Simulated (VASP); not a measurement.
These are PBE GGA, VASP's PBE PAW potentials (set 64) (plane waves; VASP) values and carry that method's errors.

Input for VASP

### INCAR
```
GGA  =  PE   ! PBE
SIGMA  =  0.1
LREAL  =  F   ! projection in real space or not
LMAXMIX  =  4   ! l cut-off of mixed one-centre charges
ISPIN  =  2   ! spin-polarised
EDIFF  =  1E-6   ! SCF stop (eV)
NELM  =  100   ! most electronic steps
LWAVE  =  F
ISMEAR  =  1
NUPDOWN  =  7
ALGO  =  Normal   ! blocked Davidson
ENCUT  =  400
PREC  =  Accurate
MAGMOM  =  2*3.6 2*0.0
ISIF  =  2   ! forces and stress, cell fixed
LCHARG  =  F
SYSTEM  =  MnAs
LASPH  =  T
LORBIT  =  10
```

POSCAR:
```
MnAs
5.6994760
  0.3176574478  -0.5707929992   0.0000000000
  0.3176574478   0.5707929992   0.0000000000
  0.0000000000   0.0000000000   1.0000000000
Mn As
2 2
direct
  0.0000000000   0.0000000000   0.5000000000
  0.0000000000   0.0000000000   0.0000000000
  0.3333330000   0.6666670000   0.2500000000
  0.6925820000   0.3592480000   0.7500000000
```

**KPOINTS**
```
Automatic mesh
0
Gamma
9 9 5
0 0 0
```

POTCAR, in this order: Mn_pv As (PBE.64 set). Program: vasp_std.

Output of the run:

**OSZICAR**
```
       N       E                     dE             d eps       ncg     rms          rms(c)
DAV:   1     0.294695384081E+03    0.29470E+03   -0.17381E+04 14328   0.123E+03
DAV:   2    -0.130539587732E+02   -0.30775E+03   -0.29760E+03 12952   0.370E+02
DAV:   3    -0.303905621037E+02   -0.17337E+02   -0.16881E+02 14782   0.940E+01
DAV:   4    -0.307636454563E+02   -0.37308E+00   -0.37171E+00 14074   0.131E+01
DAV:   5    -0.307684150891E+02   -0.47696E-02   -0.47680E-02 14454   0.174E+00    0.169E+01
DAV:   6    -0.305099283354E+02    0.25849E+00   -0.33460E+01 13498   0.598E+01    0.201E+01
DAV:   7    -0.280055393359E+02    0.25044E+01   -0.93290E+00 13288   0.370E+01    0.626E+00
DAV:   8    -0.281029094576E+02   -0.97370E-01   -0.70517E-01 13582   0.430E+00    0.319E+00
DAV:   9    -0.280763443005E+02    0.26565E-01   -0.10775E-01 13600   0.315E+00    0.110E+00
DAV:  10    -0.280817031691E+02   -0.53589E-02   -0.11995E-02 14132   0.897E-01    0.653E-01
DAV:  11    -0.280837341494E+02   -0.20310E-02   -0.48694E-03 14578   0.674E-01    0.127E-01
DAV:  12    -0.280838324734E+02   -0.98324E-04   -0.43825E-04 13400   0.143E-01    0.425E-02
DAV:  13    -0.280838309144E+02    0.15591E-05   -0.52864E-05 14120   0.396E-02    0.205E-02
DAV:  14    -0.280838331816E+02   -0.22672E-05   -0.11292E-05 13446   0.292E-02    0.160E-02
DAV:  15    -0.280838338794E+02   -0.69784E-06   -0.17239E-06  8410   0.129E-02
   1 F= -.28083834E+02 E0= -.28083938E+02  d E =0.311542E-03  mag=     7.0000
```

File OUTCAR:
```
------------------------ aborting loop because EDIFF is reached ----------------------------------------
  FORCE on cell =-STRESS in cart. coord.  units (eV):
  Direction    XX          YY          ZZ          XY          YZ          ZX
  --------------------------------------------------------------------------------------
  Total        1.4928918      0.2752250     -0.0103044      0.4987287      0.0000000      0.0000000
  in kB       35.6259498      6.5678916     -0.2459013     11.9015204      0.0000000      0.0000000
  external PRESSURE =      13.9826467 kB  Pullay stress =       0.0000000 kB
  volume of cell :       67.14
      direct lattice vectors                 reciprocal lattice vectors
     1.810481000 -3.253221000  0.000000000     0.276169703 -0.153693831  0.000000000
     1.810481000  3.253221000  0.000000000     0.276169703  0.153693831  0.000000000
     0.000000000  0.000000000  5.699476000     0.000000000  0.000000000  0.175454726
 POSITION                                       TOTAL-FORCE (eV/Angst)
 -----------------------------------------------------------------------------------
      0.00000      0.00000      2.84974         0.333716      0.031600     -0.040954
      0.00000      0.00000      0.00000         0.333716      0.031600      0.040954
      1.81048      1.08441      1.42487         0.037955      0.165599      0.000000
      1.90432     -1.08441      4.27461        -0.705386     -0.228800      0.000000
 -----------------------------------------------------------------------------------
    total drift:                                0.000088      0.000005      0.000000
  FREE ENERGIE OF THE ION-ELECTRON SYSTEM (eV)
  ---------------------------------------------------
  free  energy   TOTEN  =       -28.0838338794 eV

  energy  without entropy=      -28.0841454211  energy(sigma->0) =      -28.08393773

 total charge

# of ion       s       p       d       tot
------------------------------------------
    1        0.285   6.254   5.036  11.574
    2        0.285   6.254   5.036  11.574
    3        1.232   1.530   0.048   2.811
    4        1.233   1.532   0.049   2.813
--------------------------------------------------
tot          3.035  15.569  10.168  28.772

 magnetization (x)

# of ion       s       p       d       tot
------------------------------------------
    1        0.040   0.035   3.367   3.442
    2        0.040   0.035   3.367   3.442
    3        0.019  -0.108   0.011  -0.077
    4        0.019  -0.108   0.012  -0.078
--------------------------------------------------
tot          0.118  -0.147   6.757   6.729
```
(Selected blocks of OUTCAR.)

**OUTCAR**
```
 val. band max:        7.1381186871   @ k =   0.3333  -0.4444  -0.4000

 cond. band min:       6.7286405543   @ k =  -0.2222   0.1111   0.2000


 Fermi energy:         7.1463945998

 spin component 1

 k-point     1 :       0.0000    0.0000    0.0000
  band No.  band energies     occupation
      1     -43.1849      1.00000
      2     -43.1755      1.00000
      3     -43.1688      1.00000
      4     -43.1589      1.00000
      5     -43.0465      1.00000
      6     -42.9524      1.00000
      7      -6.3110      1.00000
      8      -3.7451      1.00000
      9       0.3467      1.00000
     10       2.5856      1.00000
     11       2.7222      1.00000
     12       3.2791      1.00000
     13       3.7900      1.00000
     14       3.8816      1.00000
     15       4.0214      1.00000
     16       4.1100      1.00000
     17       4.8902      1.00000
     18       4.9164      1.00000
     19       6.2314      1.00000
     20       7.3756     -0.00279
     21       7.7620     -0.00000
     22       8.4265     -0.00000
     23       9.6524      0.00000
     24       9.9187      0.00000
     25      10.7968      0.00000
     26      12.0912      0.00000

 k-point     2 :       0.1111    0.0000    0.0000
  band No.  band energies     occupation
      1     -43.1853      1.00000
      2     -43.1757      1.00000
      3     -43.1694      1.00000
      4     -43.1597      1.00000
      5     -43.0463      1.00000
      6     -42.9521      1.00000
      7      -6.1554      1.00000
      8      -3.7104      1.00000
      9       0.5315      1.00000
     10       2.6158      1.00000
     11       2.6809      1.00000
     12       3.2533      1.00000
     13       3.7086      1.00000
     14       3.7928      1.00000
     15       3.9419      1.00000
     16       4.1132      1.00000
     17       4.8542      1.00000
     18       4.8853      1.00000
     19       6.2056      1.00000
     20       6.8299      1.00004
...
```

The moments were started parallel, and other spin orders were not tried in this run.

The compound is MnAs in the NiAs type structure. The cell was not relaxed at this level, atoms are displaced from their ideal sites. The run is one of a series of settings (NUPDOWN = 7 against the base run), some of them coarse on purpose.
